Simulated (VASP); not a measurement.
VASP runs on LaB₆ (space group Pm-3m) share one base input (PBE GGA, plane waves, VASP's PBE PAW potentials (set 64)) and change the settings named in each case.

POSCAR:
```
LaB6
1
    4.1862460000     0.0000000000     0.0000000000
    0.0000000000     4.1862460000     0.0000000000
    0.0000000000     0.0000000000     4.1862460000
La B
1 6
Direct
  0.0000000000   0.0000000000   0.0000000000
  0.8001200000   0.5000000000   0.5000000000
  0.1998800000   0.5000000000   0.5000000000
  0.5000000000   0.8001200000   0.5000000000
  0.5000000000   0.1998800000   0.5000000000
  0.5000000000   0.5000000000   0.8001200000
  0.5000000000   0.5000000000   0.1998800000
```

File KPOINTS:
```
Automatic mesh
0
gamma
 7 7 7
0 0 0
```

INCAR:
```
ISMEAR = 0   ! Gaussian
ENCUT = 400
LCHARG = F
NELM = 100
ALGO = Normal   ! blocked Davidson
LWAVE = F
LASPH = T   ! aspherical one-centre terms
ISIF = 2   ! forces and stress, cell fixed
GGA = PE   ! PBE
EDIFF = 1E-6
SYSTEM = LaB6
LREAL = F   ! projection in real space or not
SIGMA = 0.136   ! width (eV)
LMAXMIX = 6
PREC = Accurate
```

POTCAR, in this order: La B (PBE.64 set). Program: vasp_std.

Task: The input is changed, and against the base run the pressure falls by 0.02 GPa; the largest force rises by 0.001 eV/Å. Which change was made?
(A) GGA removed, POTCAR La B (LDA.64 set)
(B) GGA_COMPAT = .FALSE., LNONCOLLINEAR = .TRUE., LSORBIT = .TRUE., MAGMOM = 0.0 0.0 0.0 0.0 0.0 0.0 0.0 0.0 0.0 0.0 0.0 0.0 0.0 0.0 0.0 0.0 0.0 0.0 0.0 0.0 0.0, program vasp_ncl
(C) KPOINTS 5×5×5 Γ-centred mesh

Result: B, GGA_COMPAT = .FALSE., LNONCOLLINEAR = .TRUE., LSORBIT = .TRUE., MAGMOM = 0.0 0.0 0.0 0.0 0.0 0.0 0.0 0.0 0.0 0.0 0.0 0.0 0.0 0.0 0.0 0.0 0.0 0.0 0.0 0.0 0.0, program vasp_ncl

At this cut-off the stress carries a Pulay error, which pulls relaxed volumes low.

The structure comes from a computed database's LaB6 entry; how it stands against other phases isn't given here. The cell was not relaxed at this level, and it may have been scaled. The electron count is odd and the run is not spin-polarised, which forces a metal.
